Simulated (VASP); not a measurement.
# LiSi2S4 (P4/mmm) in VASP: single point with PBE

Aim: the single point of LiSi2S4 with PBE.

Everything below comes from runs of VASP 6.6.1. Logs are shortened: lines on timing, memory, paths and dates and some standing lists are left out, and cuts for length are marked.

## Step 1: The structure

It takes space group P4/mmm (No. 123, tetragonal). Conventional cell: a = 6.110 Å, b = 6.110 Å, c = 2.200 Å, α = 90.00°, β = 90.00°, γ = 90.00°. Around Li (site symmetry 4/mmm) lie 2 Li at 2.20 Å and 8 S at 2.42 Å. Si (site symmetry mmm) is surrounded by 4 S at 2.16 Å and 2 Si at 2.20 Å. Around S (site symmetry m2m) lie 2 Si at 2.16 Å and 2 S at 2.20 Å and 2 Li at 2.42 Å.

The cell was built by a generator and needn't be a form met in nature.

## Step 2: Single point, PBE

File INCAR:

```
SYSTEM = LiSi2S4
PREC = Accurate
ENCUT = 520
EDIFF = 1E-6
ISMEAR = 0
SIGMA = 0.1
LREAL = .FALSE.
LASPH = .TRUE.
NELM = 100
ALGO = Normal
ISIF = 2
LWAVE = .FALSE.
LCHARG = .FALSE.
GGA = PE
NBANDS = 26
```

File KPOINTS:

```
Automatic mesh
0
G
  4 4 8
  0 0 0
```

File POSCAR:

```
LiSi2S4
1.0
    6.1102223300      0.0000000000      0.0000000000
    0.0000000000      6.1102223300      0.0000000000
    0.0000000000      0.0000000000      2.2000000000
Li Si S
1 2 4
Direct
    0.5000000000      0.5000000000      0.5000000000
    0.0000000000      0.5000000000      0.0000000000
    0.5000000000      0.0000000000      0.0000000000
    0.7500000000      0.7500000000      0.0000000000
    0.2500000000      0.2500000000      0.0000000000
    0.2500000000      0.7500000000      0.0000000000
    0.7500000000      0.2500000000      0.0000000000
```

Potentials or basis: VASP PAW PBE potentials, release 64 (Li_sv, Si, S).

Run with:

```console
$ cat potpaw_PBE.64/Li_sv/POTCAR potpaw_PBE.64/Si/POTCAR potpaw_PBE.64/S/POTCAR > POTCAR
$ mpirun -np 1 vasp_std > vasp.out
```

OUTCAR:

```text
SYSTEM = LiSi2S4
   PREC = Accurate
   ENCUT = 520
   EDIFF = 1E-6
   ISMEAR = 0
   LREAL = .FALSE.
   LASPH = .TRUE.
   NELM = 100
   ISIF = 2
   GGA = PE

 ion  position               nearest neighbor table
   1  0.500  0.500  0.500-   4 2.42   5 2.42   6 2.42   7 2.42   4 2.42   5 2.42   6 2.42   7 2.42

   2  0.000  0.500  0.000-   4 2.16   5 2.16   6 2.16   7 2.16
   3  0.500  0.000  0.000-   4 2.16   5 2.16   6 2.16   7 2.16
   4  0.750  0.750  0.000-   2 2.16   3 2.16   1 2.42   1 2.42
   5  0.250  0.250  0.000-   2 2.16   3 2.16   1 2.42   1 2.42
   6  0.250  0.750  0.000-   2 2.16   3 2.16   1 2.42   1 2.42
   7  0.750  0.250  0.000-   2 2.16   3 2.16   1 2.42   1 2.42

  LATTYP: Found a simple tetragonal cell.
 ALAT       =     6.1102223300
 C/A-ratio  =     0.3600523649

  Lattice vectors:

 A1 = (   6.1102223300,   0.0000000000,   0.0000000000)
 A2 = (   0.0000000000,   6.1102223300,   0.0000000000)
 A3 = (   0.0000000000,   0.0000000000,   2.2000000000)

Analysis of symmetry for initial positions (statically):
=====================================================================
 Subroutine PRICEL returns:
 Original cell was already a primitive cell.

 Routine SETGRP: Setting up the symmetry group for a
 simple tetragonal supercell.

 Subroutine GETGRP returns: Found 16 space group operations
 (whereof 16 operations were pure point group operations)
 out of a pool of 16 trial point group operations.

The static configuration has the point symmetry D_4h.

Analysis of symmetry for dynamics (positions and initial velocities):
=====================================================================
 Subroutine PRICEL returns:
 Original cell was already a primitive cell.

 Routine SETGRP: Setting up the symmetry group for a
 simple tetragonal supercell.

 Subroutine GETGRP returns: Found 16 space group operations
 (whereof 16 operations were pure point group operations)
 out of a pool of 16 trial point group operations.

The dynamic configuration has the point symmetry D_4h.

 Subroutine INISYM returns: Found 16 space group operations
 (whereof 16 operations are pure point group operations),
 and found     1 'primitive' translations

----------------------------------------------------------------------------------------

                                     Primitive cell

  volume of cell :      82.1366

  direct lattice vectors                    reciprocal lattice vectors
     6.110222330  0.000000000  0.000000000     0.163660166  0.000000000  0.000000000
     0.000000000  6.110222330  0.000000000     0.000000000  0.163660166  0.000000000
     0.000000000  0.000000000  2.200000000     0.000000000  0.000000000  0.454545455

  length of vectors
     6.110222330  6.110222330  2.200000000     0.163660166  0.163660166  0.454545455

  position of ions in fractional coordinates (direct lattice)
     0.500000000  0.500000000  0.500000000
     0.000000000  0.500000000  0.000000000
     0.500000000  0.000000000  0.000000000
     0.750000000  0.750000000  0.000000000
     0.250000000  0.250000000  0.000000000
     0.250000000  0.750000000  0.000000000
     0.750000000  0.250000000  0.000000000

  ion indices of the primitive-cell ions
   primitive index   ion index
                 1           1
                 2           2
                 3           3
                 4           4
                 5           5
                 6           6
                 7           7

----------------------------------------------------------------------------------------

 KPOINTS: Automatic mesh

Automatic generation of k-mesh.
 Grid dimensions read from file:
 generate k-points for:    4    4    8

 Generating k-lattice:

  Cartesian coordinates                     Fractional coordinates (reciprocal lattice)
     0.040915041  0.000000000  0.000000000     0.250000000  0.000000000  0.000000000
     0.000000000  0.040915041  0.000000000     0.000000000  0.250000000  0.000000000
     0.000000000  0.000000000  0.056818182     0.000000000  0.000000000  0.125000000

  Length of vectors
     0.040915041  0.040915041  0.056818182

  Shift w.r.t. Gamma in fractional coordinates (k-lattice)
     0.000000000  0.000000000  0.000000000

 Subroutine IBZKPT returns following result:
 ===========================================

 Found     30 irreducible k-points:

 Following reciprocal coordinates:
            Coordinates               Weight
  0.000000  0.000000  0.000000      1.000000
  0.250000  0.000000  0.000000      4.000000
  0.500000  0.000000  0.000000      2.000000
  0.250000  0.250000  0.000000      4.000000
  0.500000  0.250000  0.000000      4.000000
  0.500000  0.500000  0.000000      1.000000
[... 16 lines left out ...]
  0.500000  0.250000  0.375000      8.000000
  0.500000  0.500000  0.375000      2.000000
 [... further k-points ...]
   k-points           NKPTS =     30   k-points in BZ     NKDIM =     30   number of bands    NBANDS=     26
   number of dos      NEDOS =    301   number of ions     NIONS =      7
   total plane-waves  NPLWV =  36864
   dimension x,y,z NGX =    48 NGY =   48 NGZ =   16
   dimension x,y,z NGXF=    96 NGYF=   96 NGZF=   32
   ions per type =               1   2   4
   NGX,Y,Z   is equivalent  to a cutoff of  13.06, 13.06, 12.09 a.u.
   NGXF,Y,Z  is equivalent  to a cutoff of  26.12, 26.12, 24.18 a.u.
 SYSTEM =  LiSi2S4
   PREC   = accura    normal or accurate (medium, high low for compatibility)
   ISTART =      0    job   : 0-new  1-cont  2-samecut
   ICHARG =      2    charge: 1-file 2-atom 10-const
   ISPIN  =      1    spin polarized calculation?
   LNONCOLLINEAR =      F non collinear calculations
   LSORBIT =      F    spin-orbit coupling
   LASPH  =      T    aspherical Exc in radial PAW
   ENCUT  =  520.0 eV  38.22 Ry    6.18 a.u.  11.36 11.36  4.09*2*pi/ulx,y,z
   NELM   =    100;   NELMIN=  2; NELMDL= -5     # of ELM steps
   EDIFF  = 0.1E-05   stopping-criterion for ELM
   LREAL  =      F    real-space projection
   EDIFFG = 0.1E-04   stopping-criterion for IOM
   NSW    =      0    number of steps for IOM
   IBRION =     -1    ionic relax: 0-MD 1-quasi-New 2-CG
   NFREE  =      0    steps in history (QN), initial steepest desc. (CG)
   ISIF   =      2    stress and relaxation
   ISYM   =      2    0-nonsym 1-usesym 2-fastsym
   POTIM  = 0.5000    time-step for ionic-motion
   TEBEG  =    0.0;   TEEND  =   0.0 temperature during run
   PSTRESS=    0.0 pullay stress
   NELECT =      35.0000    total number of electrons
   NUPDOWN=      -1.0000    fix difference up-down
   EMIN   =  10.00;   EMAX   =-10.00  energy-range for DOS
   EFERMI =   0.00;   METHOD = LEGACY
   ISMEAR =     0;   SIGMA  =   0.10  broadening in eV -4-tet -1-fermi 0-gaus
   EFERMI_NEDOS =   21; number of points for ismear=-14 and -15
   IALGO  =     38    algorithm
   IMIX   =      4    mixing-type and parameters
     AMIX     =   0.40;   BMIX     =  1.00
     AMIX_MAG =   1.60;   BMIX_MAG =  1.00
  volume/ion in A,a.u.               =      11.73        79.18
  Fermi-wavevector in a.u.,A,eV,Ry     =   1.231928  2.328006 20.648831  1.517646
  Thomas-Fermi vector in A             =   2.366718
   LORBIT       =      0    0 simple, 1 ext, 2 COOP (PROOUT), +10 PAW based schemes
   GGA     = PE    functional components
   LHFCALC =     F    Hartree Fock is set to
   AEXX    =    0.0000 exact exchange contribution
   IVDW    =     0    specifies the selected vdW correction
   LEPSILON=     F    determine dielectric tensor
   LRPA    =     F    only Hartree local field effects (RPA)
 non-spin polarized calculation
 Gauss-broadening in eV      SIGMA  =   0.10
  energy-cutoff  :      520.00
  volume of cell :       82.14
 maximum number of plane-waves:      2244
 NGX is ok and might be reduce to    48
   NGX = 23   NGY = 23   NGZ =  9

 number of electron      35.0000006 magnetization

 Free energy of the ion-electron system (eV)
  ---------------------------------------------------
  ext. energy  EPLUGINS =         0.00000000
  ---------------------------------------------------
  free energy    TOTEN  =       -26.14718870 eV

  energy without entropy =      -26.13989935  energy(sigma->0) =      -26.14354402

 E-fermi :  11.5466     XC(G=0): -11.5525

 val. band max:       11.5231766786   @ k =   0.2500   0.2500   0.5000
 cond. band min:      11.5741732661   @ k =   0.0000   0.0000   0.5000
 fundamental gap:      0.0509965875
 Fermi energy:        11.5466267756

 k-point     1 :       0.0000    0.0000    0.0000
  band No.  band energies     occupation
      1     -35.5676      2.00000
      2      -8.2153      2.00000
      3      -6.4911      2.00000
      4      -6.4911      2.00000
      5      -5.0926      2.00000
      6      -3.2947      2.00000
[... 18 lines left out ...]
     25      18.5993      0.00000
     26      19.2966      0.00000

 k-point     2 :       0.2500    0.0000    0.0000
  band No.  band energies     occupation
      1     -35.5676      2.00000
      2      -8.0449      2.00000
      3      -6.8918      2.00000
      4      -6.3371      2.00000
      5      -5.3633      2.00000
      6      -2.6657      2.00000
[... 18 lines left out ...]
     25      18.0429      0.00000
     26      18.2972      0.00000

 k-point     3 :       0.5000    0.0000    0.0000
  band No.  band energies     occupation
      1     -35.5676      2.00000
      2      -7.5712      2.00000
      3      -7.5506      2.00000
      4      -5.9837      2.00000
      5      -5.8235      2.00000
      6      -1.4087      2.00000
[... 572 lines left out ...]
 k-point    23 :       0.5000    0.2500    0.3750
  band No.  band energies     occupation
      1     -35.4297      2.00000
      2      -3.5984      2.00000
      3      -3.5381      2.00000
      4      -2.4503      2.00000
      5      -2.2806      2.00000
      6       2.8434      2.00000
[... 18 lines left out ...]
     25      16.6864      0.00000
     26      17.3778      0.00000

 k-point    24 :       0.5000    0.5000    0.3750
  band No.  band energies     occupation
      1     -35.4297      2.00000
      2      -3.3230      2.00000
      3      -3.3230      2.00000
      4      -2.8668      2.00000
      5      -2.6320      2.00000
      6       3.6919      2.00000
[... 18 lines left out ...]
     25      15.5133      0.00000
     26      17.3568      0.00000

 [... further k-points ...]

------------------------ aborting loop because EDIFF is reached ----------------------------------------

  FORCE on cell =-STRESS in cart. coord.  units (eV):
  Direction    XX          YY          ZZ          XY          YZ          ZX
  --------------------------------------------------------------------------------------
  -------------------------------------------------------------------------------------
  Total       28.7274538     28.7274538     35.1507216      0.0000000      0.0000000     -0.0000000
  in kB      560.3650111    560.3650111    685.6589050      0.0000000      0.0000000     -0.0000000
  external PRESSURE =     602.1296424 kB  Pullay stress =       0.0000000 kB

 VOLUME and BASIS-vectors are now :
 -----------------------------------------------------------------------------
  energy-cutoff  :      520.00
  volume of cell :       82.14
      direct lattice vectors                 reciprocal lattice vectors
     6.110222330  0.000000000  0.000000000     0.163660166  0.000000000  0.000000000
     0.000000000  6.110222330  0.000000000     0.000000000  0.163660166  0.000000000
     0.000000000  0.000000000  2.200000000     0.000000000  0.000000000  0.454545455

 POSITION                                       TOTAL-FORCE (eV/Angst)
 -----------------------------------------------------------------------------------
      3.05511      3.05511      1.10000         0.000000     -0.000000      0.000000
      0.00000      3.05511      0.00000         0.000000     -0.000000      0.000000
      3.05511      0.00000      0.00000         0.000000     -0.000000      0.000000
      4.58267      4.58267      0.00000         0.273148      0.273148      0.000000
      1.52756      1.52756      0.00000        -0.273148     -0.273148      0.000000
      1.52756      4.58267      0.00000        -0.273148      0.273148      0.000000
      4.58267      1.52756      0.00000         0.273148     -0.273148      0.000000
 -----------------------------------------------------------------------------------
    total drift:                                0.000000     -0.000000     -0.000000

  FREE ENERGIE OF THE ION-ELECTRON SYSTEM (eV)
  ---------------------------------------------------
  free  energy   TOTEN  =       -26.1471886967 eV

  energy  without entropy=      -26.1398993467  energy(sigma->0) =      -26.14354402
```

Run time: 58 s. Hardware: 1 thread of Intel Xeon Platinum 8488C (Sapphire Rapids), shared host; peak memory 0.2 GiB.

Results:

```yaml
Free_energy: -26.1472 eV
Largest_force: 0.386 eV/Å
Band_gap_on_the_k_mesh: none (metal or under the smearing width)
```

Forces in eV/Å, atoms in the order of the input:
```
Li   0.000  0.000  0.000
Si   0.000  0.000  0.000
Si   0.000  0.000  0.000
S    0.273  0.273  0.000
S   -0.273 -0.273  0.000
S   -0.273  0.273  0.000
S    0.273 -0.273  0.000
```

Caveat: the cutoff is under 1.25 times the usual one of these potentials, so pressure, stress and relaxed cells hold a basis-set (Pulay) error; the pressure on the cell as given is tens of GPa.
